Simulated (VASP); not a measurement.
Computed with r2SCAN meta-GGA with spin-orbit coupling, VASP's PBE PAW potentials (set 64) (plane waves; VASP 6.6.1).

VASP input:

### KPOINTS_OPT
```
k-points along high-symmetry lines
5
Line-mode
Reciprocal
  0.000000   0.000000   0.000000 ! GAMMA
  0.500000   0.000000   0.000000 ! M

  0.500000   0.000000   0.000000 ! M
  0.333333   0.333333   0.000000 ! K

  0.333333   0.333333   0.000000 ! K
  0.000000   0.000000   0.000000 ! GAMMA

  0.000000   0.000000   0.000000 ! GAMMA
  0.000000   0.000000   0.500000 ! A

  0.000000   0.000000   0.500000 ! A
  0.500000   0.000000   0.500000 ! L

  0.500000   0.000000   0.500000 ! L
  0.333333   0.333333   0.500000 ! H

  0.333333   0.333333   0.500000 ! H
  0.000000   0.000000   0.500000 ! A

  0.500000   0.000000   0.500000 ! L
  0.500000   0.000000   0.000000 ! M

  0.333333   0.333333   0.500000 ! H
  0.333333   0.333333   0.000000 ! K
```

File POSCAR:
```
BaAlSiH
1
    4.3254184797     0.0000000000     0.0000000000
   -2.1627092399     3.7459220018     0.0000000000
    0.0000000000     0.0000000000     5.2586568164
Ba Al Si H
1 1 1 1
Direct
  0.0000000000   0.0000000000   0.0012347162
  0.6666670000   0.3333330000   0.4639629935
  0.3333330000   0.6666670000   0.5412939931
  0.6666670000   0.3333330000   0.1364182973
```

**INCAR**
```
SYSTEM = BaAlSiH
PREC = Accurate
ENCUT = 400
EDIFF = 1E-6
NELM = 100
ALGO = Normal
LREAL = .FALSE.
LASPH = .TRUE.
ISMEAR = 0
SIGMA = 0.05
METAGGA = R2SCAN
LMIXTAU = .TRUE.
LMAXMIX = 4
LWAVE = .FALSE.
LCHARG = .FALSE.
LSORBIT = .TRUE.
MAGMOM = 0 0 0 0 0 0 0 0 0 0 0 0
GGA_COMPAT = .FALSE.
```

File KPOINTS:
```
Regular mesh
0
G
  5 5 4
```

POTCAR, in this order: Ba_sv Al Si H (PBE.64 set). Program: vasp_ncl.

What will the output report for the number of irreducible k-points (NKPTS), number of bands (NBANDS), largest plane-wave count, number of space-group operations, FFT grid (NGX, NGY, NGZ)?

```
Quantity                                      Result
--------------------------------------  ------------
number of irreducible k-points (NKPTS)            28
number of bands (NBANDS)                          26
largest plane-wave count                        3118
number of space-group operations                   6
FFT grid (NGX, NGY, NGZ)                28 × 28 × 36
```

The structure comes from a computed database's BaAlSiH entry (P3m1); how it stands against other phases isn't given here. It was relaxed first.
